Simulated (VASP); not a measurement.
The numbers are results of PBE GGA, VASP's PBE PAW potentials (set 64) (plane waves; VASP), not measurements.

Input for VASP

**POSCAR**
```
NbN
1.0
  0.0000000000   2.2092268224   2.2092268224
  2.2092268224   0.0000000000   2.2092268224
  2.2092268224   2.2092268224   0.0000000000
Nb N
1 1
Direct
  0.0000000000   0.0000000000   0.0000000000
  0.5000000000   0.5000000000   0.5000000000
```

### KPOINTS
```
K-points
0
G
 14 14 14
0 0 0
```

### INCAR
```
! general
SYSTEM  = NbN
PREC    = Accurate
ENCUT   = 600   ! plane-wave cut-off (eV)
LREAL   = .FALSE.   ! projection in real space or not
LASPH   = .TRUE.   ! aspherical one-centre terms

! electronic loop
EDIFF   = 1E-7   ! SCF stop (eV)
NELM    = 100
ALGO    = Normal   ! blocked Davidson
LMAXMIX = 4

! smearing
ISMEAR  = 1   ! Methfessel-Paxton
SIGMA   = 0.1

! functional
GGA     = PE

! ions
ISIF    = 2   ! forces and stress, cell fixed

! output
LWAVE   = .FALSE.
LCHARG  = .FALSE.
```

POTCAR, in this order: Nb_sv N (PBE.64 set). Program: vasp_std.

Output

OSZICAR:
```
       N       E                     dE             d eps       ncg     rms          rms(c)
DAV:   1     0.191325959702E+03    0.19133E+03   -0.11507E+04  2720   0.164E+03
DAV:   2    -0.116772691679E+02   -0.20300E+03   -0.19489E+03  3034   0.538E+02
DAV:   3    -0.233175818247E+02   -0.11640E+02   -0.11309E+02  3852   0.111E+02
DAV:   4    -0.239704139242E+02   -0.65283E+00   -0.65035E+00  3889   0.266E+01
DAV:   5    -0.240006157876E+02   -0.30202E-01   -0.30044E-01  4115   0.440E+00    0.126E+01
DAV:   6    -0.207041861814E+02    0.32964E+01   -0.15995E+01  4436   0.394E+01    0.454E+00
DAV:   7    -0.205510570156E+02    0.15313E+00   -0.87393E-01  3913   0.107E+01    0.267E+00
DAV:   8    -0.205389529346E+02    0.12104E-01   -0.19423E-01  3667   0.490E+00    0.842E-01
DAV:   9    -0.205348874587E+02    0.40655E-02   -0.39886E-02  3891   0.219E+00    0.473E-01
DAV:  10    -0.205349832788E+02   -0.95820E-04   -0.20731E-03  3638   0.609E-01    0.168E-01
DAV:  11    -0.205348642965E+02    0.11898E-03   -0.80616E-04  3682   0.299E-01    0.393E-02
DAV:  12    -0.205348635579E+02    0.73868E-06   -0.44018E-05  3849   0.831E-02    0.122E-02
DAV:  13    -0.205348644645E+02   -0.90660E-06   -0.41249E-06  4330   0.312E-02    0.915E-03
DAV:  14    -0.205348645483E+02   -0.83814E-07   -0.47965E-07  3141   0.818E-03
   1 F= -.20534865E+02 E0= -.20534639E+02  d E =-.675530E-03
```

OUTCAR:
```
------------------------ aborting loop because EDIFF is reached ----------------------------------------
  FORCE on cell =-STRESS in cart. coord.  units (eV):
  Direction    XX          YY          ZZ          XY          YZ          ZX
  --------------------------------------------------------------------------------------
  Total       -0.0082964     -0.0082964     -0.0082964     -0.0000000     -0.0000000     -0.0000000
  in kB       -0.6163802     -0.6163802     -0.6163802     -0.0000000     -0.0000000     -0.0000000
  external PRESSURE =      -0.6163802 kB  Pullay stress =       0.0000000 kB
  volume of cell :       21.57
      direct lattice vectors                 reciprocal lattice vectors
     0.000000000  2.209226822  2.209226822    -0.226323524  0.226323524  0.226323524
     2.209226822  0.000000000  2.209226822     0.226323524 -0.226323524  0.226323524
     2.209226822  2.209226822  0.000000000     0.226323524  0.226323524 -0.226323524
  FREE ENERGIE OF THE ION-ELECTRON SYSTEM (eV)
  ---------------------------------------------------
  free  energy   TOTEN  =       -20.5348645483 eV

  energy  without entropy=      -20.5341890184  energy(sigma->0) =      -20.53463937
```
(Selected blocks of OUTCAR.)

The compound is NbN in the rock salt structure, the cubic δ form, which competes with hexagonal ones. It was relaxed first. VASP warned that the highest band is occupied, so more bands are needed.
